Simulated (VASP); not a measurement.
```xyz
2
Lattice="0.0000 2.3150 2.3150 2.3150 0.0000 2.3150 2.3150 2.3150 0.0000" Properties=species:S:1:pos:R:3 pbc="T T T"
Na     0.0000     0.0000     0.0000
F      2.3150     2.3150     2.3150
```

The base run (VASP): PBE GGA, plane waves, VASP's PBE PAW potentials (set 64). Settings: 520 eV cut-off, 9×9×9 Γ-centred mesh, Gaussian smearing of 0.050 eV, potentials Na_pv F.

The base run took about 7 core-seconds. The timings are rough (shared machines, no repeats); factors under 2 mean little.

Pressures at a finite cut-off hold a Pulay part. With Na_pv F, the pressure changes little from 520 to 800 eV. The harder F_h needs a higher cut-off and was run only at 800 eV, so its much lower pressure is probably mostly Pulay stress, not a real difference between the potentials.

```csv
setting,cost over the base run,electronic steps,bands,pressure (GPa)
POTCAR Na F (PBE.64 set),within a factor of 2,11,8,-0.23
base run,reference,12,11,2.15
POTCAR Na_pv F_s (PBE.64 set),within a factor of 2,12,11,2.16
ENCUT = 800,within a factor of 2,12,11,2.23
"ENCUT = 800, POTCAR Na_pv F_h (PBE.64 set)",within a factor of 2,12,11,-1.61
"ENCUT = 800, POTCAR Na_sv F (PBE.64 set)",(withheld),(withheld),(withheld),(withheld)
```

Problem. Complete the blanks.

Solution. 
- ENCUT = 800, POTCAR Na_sv F (PBE.64 set), cost over the base run: about 2 times
- ENCUT = 800, POTCAR Na_sv F (PBE.64 set), electronic steps: 13
- ENCUT = 800, POTCAR Na_sv F (PBE.64 set), bands: 12
- ENCUT = 800, POTCAR Na_sv F (PBE.64 set), pressure (GPa): 2.21

Left out are runs that failed, have no time on record or changed the cell.

The compound is NaF in the rock salt structure. The cell was not relaxed at this level.
